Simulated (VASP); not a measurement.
Data:

```yaml
crystal:
  lattice:
    - [1.49423, -2.58809, 0.00000]
    - [1.49423, 2.58809, 0.00000]
    - [0.00000, 0.00000, 3.27064]
  atoms:
    - { symbol: Al, position: [0.00000, 0.00000, 0.00000] }
    - { symbol: B, position: [0.33333, 0.66667, 0.50000] }
    - { symbol: B, position: [0.66667, 0.33333, 0.50000] }
```

Method: r2SCAN meta-GGA, VASP's PBE PAW potentials (set 64) (plane waves; VASP). Numerical set-up: 600 eV cut-off, 12×12×10 Γ-centred mesh, first-order Methfessel-Paxton smearing of 0.10 eV, potentials Al B.

Q: Give the stress tensor in GPa (positive for a compressed cell).

A: 
```
 1.36   0.00   0.00
 0.00   1.36   0.00
 0.00   0.00  -1.72
```
The pressure is its mean diagonal, 0.34 GPa.

The compound is AlB2 in the AlB2 type structure. It was relaxed first. The electron count is odd and the run is not spin-polarised, which forces a metal.
